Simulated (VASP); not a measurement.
Output of a VASP run:

OSZICAR:
```
       N       E                     dE             d eps       ncg     rms          rms(c)
DAV:   1     0.886274672668E+02    0.88627E+02   -0.86359E+03   416   0.144E+03
DAV:   2    -0.537521558591E+00   -0.89165E+02   -0.87395E+02   426   0.305E+02
DAV:   3    -0.753459815936E+01   -0.69971E+01   -0.69129E+01   554   0.831E+01
DAV:   4    -0.769506747493E+01   -0.16047E+00   -0.16044E+00   454   0.141E+01
DAV:   5    -0.770131086936E+01   -0.62434E-02   -0.62433E-02   605   0.256E+00    0.326E+00
DAV:   6    -0.746204889594E+01    0.23926E+00   -0.26793E-01   496   0.227E+00    0.184E+00
DAV:   7    -0.740056269869E+01    0.61486E-01   -0.21840E-01   486   0.318E+00    0.476E-01
DAV:   8    -0.740198944834E+01   -0.14267E-02   -0.17166E-02   476   0.174E+00    0.169E-01
DAV:   9    -0.740221957121E+01   -0.23012E-03   -0.18228E-03   516   0.537E-01    0.401E-02
DAV:  10    -0.740219208955E+01    0.27482E-04   -0.15221E-04   477   0.818E-02    0.166E-02
DAV:  11    -0.740220476381E+01   -0.12674E-04   -0.68008E-05   474   0.750E-02    0.115E-02
DAV:  12    -0.740220528140E+01   -0.51758E-06   -0.23550E-06   510   0.183E-02
   1 F= -.74022053E+01 E0= -.74021764E+01  d E =-.740221E+01
       N       E                     dE             d eps       ncg     rms          rms(c)
DAV:   1    -0.749135305468E+01   -0.89148E-01   -0.18003E+00   506   0.231E+01    0.149E+00
DAV:   2    -0.742221673980E+01    0.69136E-01   -0.12945E-01   506   0.595E+00    0.673E-01
DAV:   3    -0.740787183569E+01    0.14345E-01   -0.39073E-02   516   0.312E+00    0.126E-01
DAV:   4    -0.740688091792E+01    0.99092E-03   -0.18436E-03   472   0.444E-01    0.383E-02
DAV:   5    -0.740677606188E+01    0.10486E-03   -0.12026E-04   607   0.111E-01    0.154E-02
DAV:   6    -0.740673771616E+01    0.38346E-04   -0.46879E-05   471   0.114E-01    0.590E-03
DAV:   7    -0.740673572447E+01    0.19917E-05   -0.23033E-06   442   0.191E-02    0.298E-03
DAV:   8    -0.740673627207E+01   -0.54759E-06   -0.20679E-07   263   0.393E-03
   2 F= -.74067363E+01 E0= -.74067288E+01  d E =-.453099E-02
       N       E                     dE             d eps       ncg     rms          rms(c)
DAV:   1    -0.740737530120E+01   -0.63958E-03   -0.12596E-02   511   0.187E+00    0.127E-01
DAV:   2    -0.740687171527E+01    0.50359E-03   -0.95056E-04   506   0.512E-01    0.565E-02
DAV:   3    -0.740677392405E+01    0.97791E-04   -0.26377E-04   501   0.258E-01    0.109E-02
DAV:   4    -0.740677013589E+01    0.37882E-05   -0.12195E-05   462   0.346E-02    0.309E-03
DAV:   5    -0.740677016878E+01   -0.32893E-07   -0.52586E-07   236   0.771E-03
   3 F= -.74067702E+01 E0= -.74067618E+01  d E =-.456489E-02
```

OUTCAR:
```
------------------------ aborting loop because EDIFF is reached ----------------------------------------
  FORCE on cell =-STRESS in cart. coord.  units (eV):
  Direction    XX          YY          ZZ          XY          YZ          ZX
  --------------------------------------------------------------------------------------
  Total        0.0178110      0.0178110      0.0178110     -0.0000000      0.0000000     -0.0000000
  in kB        0.3618747      0.3618747      0.3618747     -0.0000000      0.0000000     -0.0000000
  external PRESSURE =       0.3618747 kB  Pullay stress =       0.0000000 kB
  volume of cell :       78.86
      direct lattice vectors                 reciprocal lattice vectors
    -0.000000000  3.403587466  3.403587466    -0.146903820  0.146903820  0.146903820
     3.403587466  0.000000000  3.403587466     0.146903820 -0.146903820  0.146903820
     3.403587466  3.403587466 -0.000000000     0.146903820  0.146903820 -0.146903820
  FREE ENERGIE OF THE ION-ELECTRON SYSTEM (eV)
  ---------------------------------------------------
  free  energy   TOTEN  =        -7.4067701688 eV

  energy  without entropy=       -7.4067533896  energy(sigma->0) =       -7.40676178

 reached required accuracy - stopping structural energy minimisation
```
(Selected blocks of OUTCAR.)

**POSCAR**
```
Mg2Sn
1
    0.0000000000     3.3800000000     3.3800000000
    3.3800000000     0.0000000000     3.3800000000
    3.3800000000     3.3800000000     0.0000000000
Mg Sn
2 1
Direct
  0.2500000000   0.2500000000   0.2500000000
  0.7500000000   0.7500000000   0.7500000000
  0.0000000000   0.0000000000   0.0000000000
```

Q: Reconstruct the remaining input files.

A: Several could match; the one computed here: the input of the run itself, PBE GGA, plane waves, VASP's PBE PAW potentials (set 64).

**INCAR**
```
SYSTEM = Mg2Sn
PREC = Accurate
ENCUT = 520
EDIFF = 1E-6
NELM = 100
ALGO = Normal
LREAL = .FALSE.
LASPH = .TRUE.
ISMEAR = 0
SIGMA = 0.05
GGA = PE
LMAXMIX = 4
LWAVE = .FALSE.
LCHARG = .FALSE.
IBRION = 2
ISIF = 3
NSW = 60
EDIFFG = -0.01
```

KPOINTS:
```
Automatic mesh
0
Gamma
6 6 6
0 0 0
```

POTCAR, in this order: Mg Sn_d (PBE.64 set). Program: vasp_std.

Energy and stress use the plane-wave basis of the starting cell.

The compound is Mg2Sn in the antifluorite structure. This run relaxes it. Symmetry was kept, so distortions that lower it aren't found.
